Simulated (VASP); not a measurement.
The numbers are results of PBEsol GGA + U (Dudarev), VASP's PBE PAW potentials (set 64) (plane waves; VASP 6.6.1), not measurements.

A VASP calculation is set up with these files.

### KPOINTS
```
Automatic mesh
0
Gamma
6 6 3
0 0 0
```

**INCAR**
```
# general
SYSTEM  =Tm2C(NO)2
PREC    =Accurate
ENCUT   =400
LREAL   =.FALSE.
LASPH   =.TRUE.

# electronic loop
EDIFF   =1E-6
NELM    =100
ALGO    =Normal
LMAXMIX =6

# smearing
ISMEAR  =-1
SIGMA   =0.02

# functional
GGA     =PS

# spin
ISPIN   =2

# DFT+U
LDAU    =.TRUE.
LDAUTYPE=2
LDAUL   =3 -1 -1 -1
LDAUU   =6.0 0 0 0
LDAUJ   =0 0 0 0

# ions
ISIF    =2

# output
LWAVE   =.FALSE.
LCHARG  =.FALSE.
LORBIT  =11
```

**POSCAR**
```
Tm2C(NO)2
1
    3.6641000000     0.0000000000     0.0000000000
   -1.8320500000     3.1732040000     0.0000000000
    0.0000000000     0.0000000000     8.1348000000
Tm C N O
2 1 2 2
Direct
  0.3333330000   0.6666670000   0.8241900000
  0.6666670000   0.3333330000   0.1758100000
  0.0000000000   0.0000000000   0.5000000000
  0.0000000000   0.0000000000   0.6519000000
  0.0000000000   0.0000000000   0.3481000000
  0.6666670000   0.3333330000   0.8973700000
  0.3333330000   0.6666670000   0.1026300000
```

POTCAR, in this order: Tm C N O (PBE.64 set). Program: vasp_std. The INCAR's line for the spin-polarised start is left out here.

Output of the run:

OSZICAR:
```
...
DAV:  12    -0.661971143792E+02    0.88481E+01   -0.75231E+00  4867   0.760E+01    0.386E+02
DAV:  13    -0.573537965498E+02    0.88433E+01   -0.16168E+01  5696   0.933E+01    0.844E+01
DAV:  14    -0.562355234221E+02    0.11183E+01   -0.37768E+00  5574   0.239E+01    0.645E+01
DAV:  15    -0.547817613877E+02    0.14538E+01   -0.35943E+00  5200   0.860E+01    0.715E+01
DAV:  16    -0.545558736742E+02    0.22589E+00   -0.16790E+00  6064   0.264E+01    0.967E+01
DAV:  17    -0.547156025827E+02   -0.15973E+00   -0.35069E-01  6040   0.158E+01    0.103E+02
DAV:  18    -0.545756255488E+02    0.13998E+00   -0.11799E-01  5944   0.190E+01    0.111E+02
DAV:  19    -0.541547491976E+02    0.42088E+00   -0.22518E-01  5776   0.383E+01    0.142E+02
DAV:  20    -0.539801847659E+02    0.17456E+00   -0.10850E+00  5664   0.708E+01    0.200E+02
DAV:  21    -0.544146199291E+02   -0.43444E+00   -0.11409E+00  5739   0.194E+01    0.187E+02
DAV:  22    -0.548009170619E+02   -0.38630E+00   -0.62036E-01  5480   0.614E+01    0.175E+02
DAV:  23    -0.551106995659E+02   -0.30978E+00   -0.37594E-01  5600   0.216E+01    0.178E+02
DAV:  24    -0.551421591496E+02   -0.31460E-01   -0.16514E-01  5768   0.488E+00    0.172E+02
DAV:  25    -0.551378305395E+02    0.43286E-02   -0.14351E-02  6088   0.192E+00    0.172E+02
DAV:  26    -0.550501896025E+02    0.87641E-01   -0.13157E-02  6060   0.522E+00    0.180E+02
DAV:  27    -0.550824991032E+02   -0.32310E-01   -0.20094E-02  5710   0.508E+00    0.167E+02
DAV:  28    -0.551177076996E+02   -0.35209E-01   -0.43734E-02  5864   0.568E+00    0.147E+02
DAV:  29    -0.553117283991E+02   -0.19402E+00   -0.59110E-01  4896   0.138E+01    0.125E+02
DAV:  30    -0.558832971121E+02   -0.57157E+00   -0.98070E-01  5278   0.320E+01    0.137E+02
DAV:  31    -0.558650098019E+02    0.18287E-01   -0.51093E-02  5632   0.599E+00    0.134E+02
DAV:  32    -0.558670942135E+02   -0.20844E-02   -0.11637E-02  6088   0.175E+00    0.135E+02
DAV:  33    -0.560656227732E+02   -0.19853E+00   -0.15454E-02  5842   0.694E+00    0.134E+02
DAV:  34    -0.570142377266E+02   -0.94861E+00   -0.69407E-01  5451   0.677E+01    0.143E+02
DAV:  35    -0.572344767372E+02   -0.22024E+00   -0.77489E-01  5184   0.991E+00    0.135E+02
DAV:  36    -0.575397808301E+02   -0.30530E+00   -0.11570E-01  5680   0.190E+01    0.138E+02
DAV:  37    -0.580690194285E+02   -0.52924E+00   -0.18403E-01  5224   0.333E+01    0.123E+02
DAV:  38    -0.586375213453E+02   -0.56850E+00   -0.95333E-01  5520   0.294E+01    0.963E+01
DAV:  39    -0.588695381903E+02   -0.23202E+00   -0.35604E-01  5697   0.935E+00    0.821E+01
DAV:  40    -0.591929002112E+02   -0.32336E+00   -0.13553E-01  5384   0.131E+01    0.704E+01
DAV:  41    -0.592364354161E+02   -0.43535E-01   -0.84882E-02  5880   0.581E+00    0.625E+01
DAV:  42    -0.592631605533E+02   -0.26725E-01   -0.30642E-02  5483   0.722E+00    0.587E+01
DAV:  43    -0.592365764424E+02    0.26584E-01   -0.80621E-02  4800   0.150E+01    0.551E+01
DAV:  44    -0.591026670001E+02    0.13391E+00   -0.39781E-01  5136   0.128E+01    0.343E+01
DAV:  45    -0.590594287340E+02    0.43238E-01   -0.73562E-02  5616   0.830E+00    0.269E+01
DAV:  46    -0.591810345853E+02   -0.12161E+00   -0.72562E-02  4936   0.184E+01    0.273E+01
DAV:  47    -0.591440059942E+02    0.37029E-01   -0.46701E-02  5704   0.421E+00    0.270E+01
DAV:  48    -0.591553677606E+02   -0.11362E-01   -0.32483E-02  4984   0.785E+00    0.242E+01
DAV:  49    -0.591263696201E+02    0.28998E-01   -0.58964E-02  5704   0.471E+00    0.137E+01
DAV:  50    -0.590292770452E+02    0.97093E-01   -0.84505E-02  5808   0.471E+00    0.943E+00
DAV:  51    -0.589570724562E+02    0.72205E-01   -0.24190E-01  5137   0.144E+01    0.702E+00
DAV:  52    -0.589624018367E+02   -0.53294E-02   -0.10085E-01  4904   0.121E+01    0.110E+01
DAV:  53    -0.589363638423E+02    0.26038E-01   -0.37979E-02  5592   0.718E+00    0.118E+01
DAV:  54    -0.589391082625E+02   -0.27444E-02   -0.31494E-02  5408   0.667E+00    0.722E+00
DAV:  55    -0.589274890563E+02    0.11619E-01   -0.30938E-02  6019   0.288E+00    0.541E+00
DAV:  56    -0.589318521345E+02   -0.43631E-02   -0.37490E-02  4696   0.139E+01    0.374E+00
DAV:  57    -0.589303258436E+02    0.15263E-02   -0.30060E-02  6048   0.315E+00    0.381E+00
DAV:  58    -0.589304267432E+02   -0.10090E-03   -0.11258E-02  5944   0.942E-01    0.406E+00
DAV:  59    -0.589299135312E+02    0.51321E-03   -0.77364E-03  5211   0.216E+00    0.419E+00
DAV:  60    -0.589272754373E+02    0.26381E-02   -0.11218E-03  5560   0.372E-01    0.386E+00
DAV:  61    -0.589277337851E+02   -0.45835E-03   -0.35345E-03  4304   0.436E+00    0.317E+00
DAV:  62    -0.589261119311E+02    0.16219E-02   -0.53689E-03  4936   0.425E+00    0.290E+00
DAV:  63    -0.589267687356E+02   -0.65680E-03   -0.47515E-03  6016   0.154E+00    0.312E+00
DAV:  64    -0.589265337951E+02    0.23494E-03   -0.21186E-03  5955   0.502E-01    0.309E+00
DAV:  65    -0.589271173486E+02   -0.58355E-03   -0.34168E-03  4576   0.413E+00    0.363E+00
DAV:  66    -0.589288744358E+02   -0.17571E-02   -0.57975E-03  4768   0.522E+00    0.329E+00
DAV:  67    -0.589250578518E+02    0.38166E-02   -0.60509E-03  5016   0.399E+00    0.550E+00
DAV:  68    -0.589251312278E+02   -0.73376E-04   -0.43202E-03  5616   0.101E+00    0.598E+00
DAV:  69    -0.589262296570E+02   -0.10984E-02   -0.25536E-03  5464   0.590E-01    0.585E+00
DAV:  70    -0.589262678042E+02   -0.38147E-04   -0.41524E-04  4880   0.158E+00    0.573E+00
DAV:  71    -0.589283988262E+02   -0.21310E-02   -0.12170E-02  4736   0.886E+00    0.297E+00
DAV:  72    -0.589316531267E+02   -0.32543E-02   -0.87698E-03  5968   0.228E+00    0.275E+00
DAV:  73    -0.589340865188E+02   -0.24334E-02   -0.31800E-03  5774   0.837E-01    0.211E+00
DAV:  74    -0.589359731058E+02   -0.18866E-02   -0.20163E-03  5547   0.251E+00    0.223E+00
DAV:  75    -0.589363585633E+02   -0.38546E-03   -0.83437E-04  5568   0.278E-01    0.233E+00
DAV:  76    -0.589363695324E+02   -0.10969E-04   -0.10515E-02  4408   0.642E+00    0.501E+00
DAV:  77    -0.589366757595E+02   -0.30623E-03   -0.49140E-03  5672   0.573E-01    0.401E+00
DAV:  78    -0.589363423245E+02    0.33343E-03   -0.25486E-04  5720   0.557E-01    0.437E+00
DAV:  79    -0.589361575229E+02    0.18480E-03   -0.18869E-04  6072   0.288E-01    0.422E+00
DAV:  80    -0.589362144647E+02   -0.56942E-04   -0.16326E-04  5224   0.119E-01    0.413E+00
DAV:  81    -0.589375882017E+02   -0.13737E-02   -0.83521E-04  5864   0.128E+00    0.777E+00
DAV:  82    -0.589367548596E+02    0.83334E-03   -0.90141E-04  5792   0.741E-01    0.797E+00
DAV:  83    -0.589368369213E+02   -0.82062E-04   -0.19073E-04  5712   0.130E-01    0.778E+00
DAV:  84    -0.589369382224E+02   -0.10130E-03   -0.15558E-05  4904   0.123E-01    0.803E+00
DAV:  85    -0.589369065678E+02    0.31655E-04   -0.98288E-06  3787   0.381E-02    0.800E+00
DAV:  86    -0.589365138972E+02    0.39267E-03   -0.48198E-05  5224   0.660E-01    0.726E+00
DAV:  87    -0.589369095261E+02   -0.39563E-03   -0.45464E-04  5472   0.518E-01    0.797E+00
DAV:  88    -0.589370990161E+02   -0.18949E-03   -0.43172E-04  5432   0.243E-01    0.826E+00
DAV:  89    -0.589367056990E+02    0.39332E-03   -0.23810E-04  5627   0.542E-01    0.804E+00
DAV:  90    -0.589353024858E+02    0.14032E-02   -0.80164E-04  5768   0.166E+00    0.741E+00
DAV:  91    -0.589340197563E+02    0.12827E-02   -0.14585E-03  5936   0.162E+00    0.492E+00
DAV:  92    -0.589341549736E+02   -0.13522E-03   -0.18581E-03  5184   0.395E-01    0.424E+00
DAV:  93    -0.589339561575E+02    0.19882E-03   -0.31426E-04  5800   0.322E-01    0.377E+00
DAV:  94    -0.589338657126E+02    0.90445E-04   -0.17242E-04  5760   0.133E-01    0.364E+00
DAV:  95    -0.589334082090E+02    0.45750E-03   -0.18587E-04  6032   0.795E-01    0.294E+00
DAV:  96    -0.589332878598E+02    0.12035E-03   -0.40479E-04  5896   0.264E-01    0.262E+00
DAV:  97    -0.589331464634E+02    0.14140E-03   -0.20923E-04  5552   0.460E-01    0.260E+00
DAV:  98    -0.589330723328E+02    0.74131E-04   -0.30509E-04  5816   0.325E-01    0.238E+00
DAV:  99    -0.589330852248E+02   -0.12892E-04   -0.29763E-04  5440   0.698E-02    0.234E+00
DAV: 100    -0.589330796727E+02    0.55521E-05   -0.25514E-05  4920   0.310E-02
   1 F= -.58933080E+02 E0= -.58933080E+02  d E =-.612376E-14  mag=     4.0008
```

File OUTCAR:
```
------------------------ aborting loop EDIFF was not reached (unconverged)  ----------------------------
  FORCE on cell =-STRESS in cart. coord.  units (eV):
  Direction    XX          YY          ZZ          XY          YZ          ZX
  --------------------------------------------------------------------------------------
  Total       -4.8005312     -4.8005322     -4.1558569      0.0000000      0.0000000      0.0000000
  in kB      -81.3181872    -81.3182035    -70.3977821      0.0000000      0.0000000      0.0000000
  external PRESSURE =     -77.6780576 kB  Pullay stress =       0.0000000 kB
  volume of cell :       94.58
      direct lattice vectors                 reciprocal lattice vectors
     3.664100000  0.000000000  0.000000000     0.272918316  0.157569447  0.000000000
    -1.832050000  3.173204000  0.000000000     0.000000000  0.315138894  0.000000000
     0.000000000  0.000000000  8.134800000     0.000000000  0.000000000  0.122928652
 POSITION                                       TOTAL-FORCE (eV/Angst)
 -----------------------------------------------------------------------------------
     -0.00000      2.11547      6.70462         0.000000      0.000000      0.047383
      1.83205      1.05773      1.43018         0.000000      0.000000     -0.047383
      0.00000      0.00000      4.06740        -0.000000      0.000000      0.000000
      0.00000      0.00000      5.30308        -0.000000     -0.000000      0.285583
      0.00000      0.00000      2.83172        -0.000000      0.000000     -0.285583
      1.83205      1.05773      7.29993        -0.000000      0.000000     -0.008112
     -0.00000      2.11547      0.83487        -0.000000     -0.000000      0.008112
 -----------------------------------------------------------------------------------
    total drift:                               -0.000000      0.000000      0.000000
  FREE ENERGIE OF THE ION-ELECTRON SYSTEM (eV)
  ---------------------------------------------------
  free  energy   TOTEN  =       -58.9330796727 eV

  energy  without entropy=      -58.9330796727  energy(sigma->0) =      -58.93307967

 total charge

# of ion       s       p       d       f       tot
--------------------------------------------------
    1        2.132   6.037   0.622  12.115  20.906
    2        2.132   6.037   0.622  12.115  20.906
    3        0.929   1.756   0.000   0.000   2.685
    4        1.261   2.565   0.000   0.000   3.826
    5        1.261   2.565   0.000   0.000   3.826
    6        1.579   3.522   0.000   0.000   5.101
    7        1.579   3.522   0.000   0.000   5.101
--------------------------------------------------
tot         10.875  26.003   1.245  24.230  62.352

 magnetization (x)

# of ion       s       p       d       f       tot
--------------------------------------------------
    1        0.003  -0.017   0.011   1.975   1.973
    2        0.003  -0.017   0.011   1.975   1.973
    3        0.000  -0.001   0.000   0.000  -0.001
    4        0.000   0.001   0.000   0.000   0.001
    5        0.000   0.001   0.000   0.000   0.001
    6       -0.001   0.005   0.000   0.000   0.004
    7       -0.001   0.005   0.000   0.000   0.004
--------------------------------------------------
tot          0.005  -0.023   0.022   3.951   3.955
```
(Selected blocks of OUTCAR.)

File stdout:
```
...
DAV:  81    -0.589375882017E+02   -0.13737E-02   -0.83521E-04  5864   0.128E+00    0.777E+00
DAV:  82    -0.589367548596E+02    0.83334E-03   -0.90141E-04  5792   0.741E-01    0.797E+00
DAV:  83    -0.589368369213E+02   -0.82062E-04   -0.19073E-04  5712   0.130E-01    0.778E+00
DAV:  84    -0.589369382224E+02   -0.10130E-03   -0.15558E-05  4904   0.123E-01    0.803E+00
DAV:  85    -0.589369065678E+02    0.31655E-04   -0.98288E-06  3787   0.381E-02    0.800E+00
DAV:  86    -0.589365138972E+02    0.39267E-03   -0.48198E-05  5224   0.660E-01    0.726E+00
DAV:  87    -0.589369095261E+02   -0.39563E-03   -0.45464E-04  5472   0.518E-01    0.797E+00
DAV:  88    -0.589370990161E+02   -0.18949E-03   -0.43172E-04  5432   0.243E-01    0.826E+00
DAV:  89    -0.589367056990E+02    0.39332E-03   -0.23810E-04  5627   0.542E-01    0.804E+00
DAV:  90    -0.589353024858E+02    0.14032E-02   -0.80164E-04  5768   0.166E+00    0.741E+00
DAV:  91    -0.589340197563E+02    0.12827E-02   -0.14585E-03  5936   0.162E+00    0.492E+00
DAV:  92    -0.589341549736E+02   -0.13522E-03   -0.18581E-03  5184   0.395E-01    0.424E+00
DAV:  93    -0.589339561575E+02    0.19882E-03   -0.31426E-04  5800   0.322E-01    0.377E+00
DAV:  94    -0.589338657126E+02    0.90445E-04   -0.17242E-04  5760   0.133E-01    0.364E+00
DAV:  95    -0.589334082090E+02    0.45750E-03   -0.18587E-04  6032   0.795E-01    0.294E+00
DAV:  96    -0.589332878598E+02    0.12035E-03   -0.40479E-04  5896   0.264E-01    0.262E+00
DAV:  97    -0.589331464634E+02    0.14140E-03   -0.20923E-04  5552   0.460E-01    0.260E+00
DAV:  98    -0.589330723328E+02    0.74131E-04   -0.30509E-04  5816   0.325E-01    0.238E+00
DAV:  99    -0.589330852248E+02   -0.12892E-04   -0.29763E-04  5440   0.698E-02    0.234E+00
DAV: 100    -0.589330796727E+02    0.55521E-05   -0.25514E-05  4920   0.310E-02

 -----------------------------------------------------------------------------
|                                                                             |
|           W    W    AA    RRRRR   N    N  II  N    N   GGGG   !!!           |
|           W    W   A  A   R    R  NN   N  II  NN   N  G    G  !!!           |
|           W    W  A    A  R    R  N N  N  II  N N  N  G       !!!           |
|           W WW W  AAAAAA  RRRRR   N  N N  II  N  N N  G  GGG   !            |
|           WW  WW  A    A  R   R   N   NN  II  N   NN  G    G                |
|           W    W  A    A  R    R  N    N  II  N    N   GGGG   !!!           |
|                                                                             |
|     The electronic self-consistency was not achieved in the given           |
|     number of steps (NELM). The forces and other quantities evaluated       |
|     might not be reliable so examine the results carefully. If you find     |
|     spurious results, we suggest increasing NELM, if you were close to      |
|     convergence or switching to a different ALGO or adjusting the           |
|     density mixing parameters otherwise.                                    |
|                                                                             |
 -----------------------------------------------------------------------------

   1 F= -.58933080E+02 E0= -.58933080E+02  d E =-.612376E-14  mag=     4.0008
```

Convergence was not reached.

At this cut-off the stress carries a Pulay error, which pulls relaxed volumes low. The run has a spin-polarised start. Other spin orders were not tried in this run.

The structure comes from a computed database's Tm2CN2O2 entry; how it stands against other phases isn't given here. The cell was not relaxed at this level. The run is one of a series of settings (LDAU = .TRUE., LDAUJ = 0 0 0 0, LDAUL = 3 -1 -1 -1, LDAUTYPE = 2, LDAUU = 6.0 0 0 0 against the base run), some of them coarse on purpose.
